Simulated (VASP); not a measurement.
## A VASP 6.6.1 single-point calculation on Li3Bi

INCAR

```
LWAVE = .FALSE.
SIGMA = 0.02
IBRION = -1
NSW = 0
EDIFF = 1E-7
LCHARG = .FALSE.
PREC = Accurate
NBANDS = 20
LASPH = .TRUE.
GGA = ZZ
LREAL = .FALSE.
ISIF = 2
ISMEAR = -1
ENCUT = 520
NELM = 51
```

KPOINTS

```
KPOINTS created by Atomic Simulation Environment
0
Gamma
6 6 6
0 0 0
```

POSCAR

```
Li Bi
 1.0000000000000000
     0.0000000000000000    3.4344619817000002    3.2598425717000001
     3.4344619817000002    0.0000000000000000    3.2598425717000001
     3.4344619817000002    3.4344619817000002    0.0000000000000000
 Li  Bi
   3   1
Cartesian
  1.7172309908500001  1.7172309908500001  1.6299212858500001
  5.1516929725500002  5.1516929725500002  4.8897638575500002
  3.4344619817000002  3.4344619817000002  3.2598425717000001
  0.0000000000000000  0.0000000000000000  0.0000000000000000
```

The recommended PBE PAW datasets give the neutral cell 24 valence electrons.

Command

```
mpirun -np 1 vasp_std
```

Task: Predict the outcome of this run.

Result: VASP stopped before the first electronic step.

Standard output (part)

```
POSCAR found type information on POSCAR LiBi
 POSCAR found :  2 types and       4 ions
|     EEEEEEE  RRRRRR   RRRRRR   OOOOOOO  RRRRRR      ###     ###     ###     |
|     E        R     R  R     R  O     O  R     R     ###     ###     ###     |
|     E        R     R  R     R  O     O  R     R     ###     ###     ###     |
|     EEEEE    RRRRRR   RRRRRR   O     O  RRRRRR       #       #       #      |
|     E        R    R   R    R   O     O  R    R      ###     ###     ###     |
|     EEEEEEE  R     R  R     R  OOOOOOO  R     R     ###     ###     ###     |
|     Error: One of the selected functionals does not exist.                  |
|       ---->  I REFUSE TO CONTINUE WITH THIS SICK JOB ... BYE!!! <----       |
```

The fault: unknown functional word.

The VASP run behind this (4 atoms in its input) lasted 0.8 s of wall time on one MPI rank of Intel Xeon Platinum 8488C. The host was shared with other jobs, which can slow a run.
